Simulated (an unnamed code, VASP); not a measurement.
# Cross-check of Mo (Mo wire along [100], 3 atoms a period) between VASP and the unnamed code

One calculation is typed for both programs; each brings its own data sets. How far apart do they land? Of the first pair: The structure shown is the start of the unnamed-code relaxation below; VASP solves that cell, so the two are compared at the walk's first step.

Method: plane waves, with VASP 6.6.1 beside it; PBE, in the unnamed code.

## Step 1: Set-up

The cell holds 3 atoms: 3 Mo. Its edges and angles: a = 9.960 Å, b = 8.380 Å, c = 3.160 Å, α = 90.0°, β = 90.0°, γ = 90.0°. Vacuum lies along a and b. The structure's axis is c.

## Step 2: unnamed code: relaxation, PBE

The unnamed code runs on its default PAW (the set named soft_2) files.

The two programs are compared at the cell with which this relaxation starts, whose forces are those of its first step.

Contents of input.yaml:

```yaml
crystal:
  lattice:
    - [9.96, 0.0, 0.0]
    - [0.0, 8.38, 0.0]
    - [0.0, 0.0, 3.16]
  atoms:
    - { symbol: Mo, position: [0.5, 0.405727924, 0.0] }
    - { symbol: Mo, position: [0.341365462, 0.594272076, 0.5] }
    - { symbol: Mo, position: [0.658634538, 0.594272076, 0.5] }
kpoints:
  mp_grid: { grid: [1, 1, 26] }
scf:
  occupations: { method: fermi_dirac, width: 0.05 }
hamiltonian:
  xc: pbe
relax:
  cell: { fix: [a, b, alpha, beta, gamma] }
  max_steps: 60
```

Started as:

```
> dft run input.yaml --threads 4 --pin off --max-ram 16384MiB --backend cpu --events-out ev --progress --plain --runs-dir out
```

Numbers of over 12 decimals in the logs are rounded to 6 here.

What it wrote:

```text
Engine: dft, aarch64-unknown-linux-gnu
Pseudopotentials: kind: paw
Pseudopotential: Mo, paw, valence charge 14, recommended cutoff 420 eV (normal), Mo.paw
Functional definition: PBE
  parameter kappa = 0.804
  parameter beta = 0.066725
  exchange = pbe_x(kappa = kappa, mu = beta*pi^2/3)
  correlation = pbe_c(beta = beta)
Crystal: 3 atoms, lattice volume = 263.749 Å³
Basis set: ecut = 420 eV, 5147 PW (Γ), exchange–correlation on 144×120×48 points (8 copies of the dense FFT grid, shifted against one another)
Bands: 26, of which v1, the nominal top of the filled ones, is band 21 counted from 1 (20 counted from 0)
Symmetry: 4 space group operations
Space group: Pmm2 (ITA 25), of the structure as read, at distance tolerance 6.4e-5 Å
k-points: 14 of 26
Non-local potential: Mo, projectors of the file, l = 0: 3, l = 1: 2, l = 2: 2, l = 3: 1
PAW form: soft (Blöchl's): semilocal exchange-correlation on the pseudo side does not see the compensation charge
PAW one-centre angular grid: Mo, 590 points (default); XC on 64 Gauss nodes
Initial density: superposition of atomic densities (neutral atoms: chi_scale 0, normalization atom), corrected by the library's trained network
Initial wavefunctions: pseudopotential atomic-orbital guess
Functional: x = pbe(κ = 0.804, μ = 0.219515), c = pbe(β = 0.066725)
SCF iter   1: F=—  HF=-14857.172184 eV  |F-HF|=—  |Δ(HF+E_count)|=         —  Δρ=9.84e-3  dr2=6.31e-1  ethr=1.77e-3  ⟨swp⟩=5.6  Hψ=1471  notcnv=0
preconditioner: auto → LDOS  [metal: Δε(μ)=0.066 eV  Ē_g=2.075 eV  σ=0.050 eV  W_gap=0.32  n_scr=28 (ndim 8)  ℏωp=9.7 eV  f_vac=0.571  D(μ)=6.13/eV (n_scr^D=32)  β→1.0]
SCF iter   2: F=—  HF=-14857.220365 eV  |F-HF|=—  |Δ(HF+E_count)|=   4.82e-2  Δρ=1.45e-2  dr2=1.89e0  ethr=1.50e-3  ⟨swp⟩=2.0  Hψ=526  notcnv=0  recentre
SCF iter   3: F=—  HF=-14857.148011 eV  |F-HF|=—  |Δ(HF+E_count)|=   7.24e-2  Δρ=5.11e-3  dr2=2.12e-1  ethr=1.50e-3  ⟨swp⟩=2.0  Hψ=542  notcnv=0
SCF iter   4: F=—  HF=-14857.140718 eV  |F-HF|=—  |Δ(HF+E_count)|=   7.29e-3  Δρ=5.70e-4  dr2=1.50e-3  ethr=5.05e-4  ⟨swp⟩=1.3  Hψ=390  notcnv=0
SCF iter   5: F=—  HF=-14857.141292 eV  |F-HF|=—  |Δ(HF+E_count)|=   5.73e-4  Δρ=3.02e-4  dr2=4.80e-4  ethr=3.57e-6  ⟨swp⟩=2.0  Hψ=494  notcnv=0
SCF iter   6: F=—  HF=-14857.141403 eV  |F-HF|=—  |Δ(HF+E_count)|=   1.12e-4  Δρ=1.09e-4  dr2=4.73e-5  ethr=1.14e-6  ⟨swp⟩=2.0  Hψ=487  notcnv=0
SCF iter   7: F=—  HF=-14857.141475 eV  |F-HF|=—  |Δ(HF+E_count)|=   7.18e-5  Δρ=3.46e-5  dr2=6.24e-6  ethr=1.13e-7  ⟨swp⟩=2.0  Hψ=491  notcnv=0
SCF iter   8: F=—  HF=-14857.141478 eV  |F-HF|=—  |Δ(HF+E_count)|=   2.52e-6  Δρ=9.59e-6  dr2=3.77e-7  ethr=1.48e-8  ⟨swp⟩=2.0  Hψ=483  notcnv=0
SCF iter   9: F=—  HF=-14857.141478 eV  |F-HF|=—  |Δ(HF+E_count)|=   2.37e-7  Δρ=4.83e-6  dr2=1.90e-7  ethr=2.38e-10  ⟨swp⟩=5.0  Hψ=1394  notcnv=0
SCF iter  10: F=-14857.141478 eV  HF=-14857.141478 eV  |F-HF|=3.19e-9  |Δ(HF+E_count)|=   1.56e-8  Δρ=1.58e-6  dr2=1.19e-8  ethr=2.38e-10  ⟨swp⟩=4.1  Hψ=1136  notcnv=0
SCF 1 converged in 10 iterations: F = -14857.141478 eV  dr2 = 1.19e-8
  greatest PAW one-centre occupation: 0.998 electrons in one spin orbital (limit 2), on the Mo atom at site 2 (counted from 0), in its partial waves of l = 0
relax step   1: F+E_penalty+E_count = -14857.14147792 eV  Δ(F+E_penalty+E_count) = +0.000e0 eV  max|allowed force component| = 4.751e0 eV/Å  Δτ_max = 0.0000 Å  P = -7.078 GPa  Ω = 263.749 Å³  fix = [a, b, alpha, beta, gamma]  reactions: a -7.659, b -4.857 GPa  (10 SCF iters, dr2 threshold 1.00e-7 eV, accepted)
[...]
relax step  12: F+E_penalty+E_count = -14860.34163357 eV  Δ(F+E_penalty+E_count) = -3.060e-3 eV  max|allowed force component| = 4.633e-2 eV/Å  Δτ_max = 0.0029 Å  P = +0.098 GPa  Ω = 209.379 Å³  energy of the carried Pulay correction = +2.416e-3 eV  fix = [a, b, alpha, beta, gamma]  reactions: a +0.068, b -0.048 GPa  (7 SCF iters, dr2 threshold 3.00e-7 eV, accepted)
[...]
relax step  13: F+E_penalty+E_count = -14860.34200296 eV  Δ(F+E_penalty+E_count) = -3.694e-4 eV  max|allowed force component| = 1.580e-2 eV/Å  Δτ_max = 0.0021 Å  P = -0.060 GPa  Ω = 209.857 Å³  energy of the carried Pulay correction = +2.392e-3 eV  fix = [a, b, alpha, beta, gamma]  reactions: a -0.012, b -0.144 GPa  (6 SCF iters, dr2 threshold 1.86e-7 eV, accepted)
[...]
relax step  14: F+E_penalty+E_count = -14860.34202039 eV  Δ(F+E_penalty+E_count) = -1.743e-5 eV  max|allowed force component| = 2.512e-3 eV/Å  Δτ_max = 0.0009 Å  P = -0.042 GPa  Ω = 209.819 Å³  energy of the carried Pulay correction = +2.394e-3 eV  fix = [a, b, alpha, beta, gamma]  reactions: a -0.006, b -0.121 GPa  (5 SCF iters, dr2 threshold 1.56e-8 eV, accepted)
[...]
relax step  15: F+E_penalty+E_count = -14860.34038063 eV  Δ(F+E_penalty+E_count) = +1.640e-3 eV  max|allowed force component| = 2.899e-3 eV/Å  Δτ_max = 0.0000 Å  P = -0.042 GPa  Ω = 209.819 Å³  fix = [a, b, alpha, beta, gamma]  reactions: a -0.005, b -0.119 GPa  stress off target by 1.41e-3 GPa on what of the cell is left free  SCF on the basis re-selected at this cell (its energy is not comparable with the rows above)  (8 SCF iters)
basis re-selected at this cell: Δ(F+E_penalty+E_count) = +1.640e-3 eV, ΔP = +0.000 GPa vs the last step (what re-selecting the basis moved, of the pressure what is left beyond the Pulay correction that the steps carried, after the strain that the cell walked since its last selection, with what the two solves' SCF thresholds leave and, on support functions, any second-order correction that the steps lacked; it is no measure of the basis error at this ecutwfc). The dense FFT grid was sized anew with the basis: this SCF ran on 72×60×18 points, the steps before it on 72×60×24, so part of this shift can come from that change (see relax.cell in the input reference). [rest of the remark cut]
SCF converged after 8 iterations
Free energy (F): -14860.340381 eV
Harris-Foulkes:  -14860.340381 eV  (|F-HF|=7.28e-12)
Internal energy: -14860.305471 eV  (E = F + TS)
E sigma→0 (E₀):  -14860.322926 eV
Entropy (-TS):   -0.034910 eV (-11.637 meV/atom)
Fermi energy:    1.595154 eV
--- Per-component energies (eV) ---
  E_band       = -962.022717
  E_kinetic    = 1323.269512
  E_local      = -12572.227835  (includes V_loc(G=0)·N_el)
  E_nonlocal   = 438.985682
  E_hartree    = 5481.502661
  E_xc         = -544.178032
  E_vxc        = -678.337912  (∫ρ·V_xc dr)
  E_paw        = -9607.139077  (= ΣΔE_a)
  E_vpaw       = -436.717812  (= ΣTr[D̂ρ^β])
  E_aug_tail   = 0.000131  (compensation charges beyond the density's cutoff)
  E_ewald      = 619.481487
  E_smearing   = -0.034910  (= −TS)
  E_closure    = 0.000000  (closes the sum)
  Σ components = -14860.340381   (vs F -14860.340381, Δ=0.00e0)
--- Forces (eV/Å), atoms counted from 1 ---
  atom   1  Mo    -0.00000000     0.00033218     0.00000000
  atom   2  Mo    -0.00289937    -0.00016453    -0.00000000
  atom   3  Mo     0.00289937    -0.00016453     0.00000000
  max |Σ_I F_I| component: 3.11e-6 eV/Å
--- Stress (GPa, compression-positive) ---
       -0.004581       0.000000      -0.000000
        0.000000      -0.119455      -0.000000
       -0.000000      -0.000000      -0.001413
  P = ⅓ Tr σ = -0.0418 GPa (-0.418 kbar)
--- Relaxed structure (14 steps of the walk, 13 accepted, 1 SCFs on fresh bases) ---
  F+E_penalty+E_count = -14860.34038063 eV   max|allowed force component| = 2.899e-3 eV/Å   (the final SCF, on the basis selected at the relaxed cell)
  cell:  # Å, volume = 209.8190 Å³
    - [9.96, 0, 0]
    - [0, 8.38, 0]
    - [0, 0, 2.513862]
  atoms:
    - { symbol: Mo, position: [0.5, 0.373677, 0.0] }
    - { symbol: Mo, position: [0.378057, 0.610297, 0.5] }
    - { symbol: Mo, position: [0.621943, 0.610297, 0.5] }
```

Elapsed: 36 s, on 4 threads of Arm Neoverse V1, shared host; peak memory 0.52 GiB.

Reading the cycles: dr2 is the Hartree energy of the density residual (eV), the measure of convergence; HF is the Harris–Foulkes estimate of the energy, which meets the free energy F at convergence.

## Step 3: VASP: single point, PBE, start cell, pair 1

The same cell, functional, mesh and smearing now go to VASP, with its own data sets.

Lines of VASP's logs that name or quote its potential files are left out.

Contents of INCAR:

```
SYSTEM = Mo
PREC = Accurate
ENCUT = 400
EDIFF = 1E-06
NELM = 120
ISMEAR = -1
SIGMA = 0.05
LREAL = .FALSE.
ALGO = Normal
GGA = PE
NBANDS = 27
LASPH = .TRUE.
LORBIT = 11
LWAVE = .FALSE.
LCHARG = .FALSE.
ISIF = 2
GGA_COMPAT = .FALSE.
```

Contents of POSCAR:

```
Mo
1.0
    9.9600000000      0.0000000000      0.0000000000
    0.0000000000      8.3800000000      0.0000000000
    0.0000000000      0.0000000000      3.1600000000
Mo
3
Direct
    0.5000000000      0.4057279236      0.0000000000
    0.3413654618      0.5942720764      0.5000000000
    0.6586345382      0.5942720764      0.5000000000
```

Contents of KPOINTS:

```
Automatic mesh
0
Gamma
1 1 26
0 0 0
```

PAW data sets: Mo_sv (PBE family, release 64).

Started as:

```
> mpirun -np 1 vasp_std
```

What it wrote:

```text
[banner, memory and clock lines left out]
running    1 mpi-ranks, on    1 nodes
 distrk:  each k-point on    1 cores,    1 groups
 distr:  one band on    1 cores,    1 groups

 POSCAR found type information on POSCAR Mo
 POSCAR found :  1 types and       3 ions
 LDA part: xc-table for (Slater+PW92), standard interpolation
 POSCAR, INCAR and KPOINTS ok, starting setup
 FFT: planning ... GRIDC
 FFT: planning ... GRID_SOFT
 FFT: planning ... GRID
 WAVECAR not read
 entering main loop
       N       E                     dE             d eps       ncg     rms          rms(c)
DAV:   1     0.203067153372E+03    0.20307E+03   -0.23516E+04  1196   0.103E+03
DAV:   2    -0.130564981287E+02   -0.21612E+03   -0.21252E+03   939   0.278E+02
DAV:   3    -0.244324050104E+02   -0.11376E+02   -0.10756E+02   988   0.439E+01
DAV:   4    -0.251316613932E+02   -0.69926E+00   -0.68045E+00  1136   0.772E+00
DAV:   5    -0.251529441270E+02   -0.21283E-01   -0.21124E-01  1058   0.119E+00    0.102E+01
DAV:   6    -0.230366217094E+02    0.21163E+01   -0.14557E+01   976   0.199E+01    0.714E+00
DAV:   7    -0.234344381385E+02   -0.39782E+00   -0.20561E+01  1010   0.156E+01    0.960E+00
DAV:   8    -0.219689452276E+02    0.14655E+01   -0.96214E+00  1060   0.917E+00    0.185E+00
DAV:   9    -0.219335812365E+02    0.35364E-01   -0.34817E-01   973   0.313E+00    0.101E+00
DAV:  10    -0.219346916969E+02   -0.11105E-02   -0.49401E-02  1146   0.111E+00    0.407E-01
DAV:  11    -0.219362040541E+02   -0.15124E-02   -0.13774E-02  1096   0.668E-01    0.146E-01
DAV:  12    -0.219383922723E+02   -0.21882E-02   -0.41743E-03  1002   0.333E-01    0.815E-02
DAV:  13    -0.219400184237E+02   -0.16262E-02   -0.91497E-04   871   0.151E-01    0.408E-02
DAV:  14    -0.219409444264E+02   -0.92600E-03   -0.55863E-04  1020   0.103E-01    0.247E-02
DAV:  15    -0.219411968506E+02   -0.25242E-03   -0.17219E-04  1098   0.699E-02    0.226E-02
DAV:  16    -0.219412289887E+02   -0.32138E-04   -0.80990E-05  1108   0.481E-02    0.110E-02
DAV:  17    -0.219412280225E+02    0.96617E-06   -0.19230E-05  1002   0.247E-02    0.472E-03
DAV:  18    -0.219412302605E+02   -0.22379E-05   -0.34046E-06   701   0.999E-03    0.115E-03
DAV:  19    -0.219412305541E+02   -0.29361E-06   -0.45537E-07   533   0.386E-03
   1 F= -.21941231E+02 E0= -.21913471E+02  d E =-.555200E-01
```

(Part 1 of 2 ends here.)

[Lines on the potential files, build, host, timing and source positions are cut from VASP's logs without a mark.]

[Logs are printed without paths, hosts, clocks, repeated set-up lines and the standing remarks that a program may print on its own settings, such as how far it seeks lower states.]

[Hosts, paths, dates, database ids (printed as entryN), source tags and the programs' standing remarks are cut or masked in the printed files.]

[VASP runs that did not converge can be left out without a line of their own.]
